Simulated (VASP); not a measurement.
Set up this calculation in VASP 6.6.1, as the native input.

| Item | Value |
| --- | --- |
| Task | relaxation of the atoms |
| Functional | PBE |
| Dispersion | D3 |
| Potentials or basis | VASP PAW PBE potentials, release 64 (Be, Ru_pv) |
| Cutoff | 520 eV |
| k mesh | 12 × 12 × 1 |
| Occupations | fermi-dirac, width 0.05 eV |
| Spin | no spin polarisation |
| Dipole correction | yes |
| Atoms held fixed (from 0) | [0] |
| Further INCAR settings | ALGO = Fast; EDIFF = 1e-06; IBRION = 2; EDIFFG = -0.02; NSW = 60 |

The structure of Be2Ru lies in POSCAR:

```
Be2Ru
1.0
    2.6011000000      0.0000000000      0.0000000000
   -1.3005500000      2.2526200000      0.0000000000
    0.0000000000      0.0000000000     30.8837600000
Be Ru
2 1
Selective dynamics
Direct
    0.3333300000      0.6666700000      0.3344800000  F F F
    0.6666700000      0.3333300000      0.2159700000  T T T
    0.0000000000      0.0000000000      0.2752300000  T T T
```

The cell was built by a generator and needn't be a form met in nature.

The input as run:

INCAR

```
SYSTEM = Be2Ru
ALGO = Fast ; DIPOL = 0.5 0.5 0.275
EDIFF = 1E-6 ; EDIFFG = -0.02
ENCUT = 520 ; GGA = PE
IBRION = 2 ; IDIPOL = 3
ISIF = 2 ; ISMEAR = -1
IVDW = 11 ; LASPH = .TRUE.
LCHARG = .FALSE. ; LDIPOL = .TRUE.
LREAL = .FALSE. ; LWAVE = .FALSE.
NELM = 80 ; NSW = 60
PREC = Accurate ; SIGMA = 0.05
```

KPOINTS

```
k-points
0
G
  12 12 1
  0 0 0
```

Potentials or basis: VASP PAW PBE potentials, release 64 (Be, Ru_pv).

Command:

```console
$ cat potpaw_PBE.64/Be/POTCAR potpaw_PBE.64/Ru_pv/POTCAR > POTCAR
$ mpirun -np 1 vasp_std > vasp.out
```

It gave:

```yaml
Energy_gained_by_relaxing: 0.3 meV/atom
Ionic_steps: 5
Band_gap_on_the_k_mesh: none (metal or under the smearing width)
Dispersion_energy_per_atom: -0.232 eV
```

It took 3.9 min on 1 thread of AMD EPYC 9R14 (Zen 4), on a shared host, peak memory 0.35 GiB.
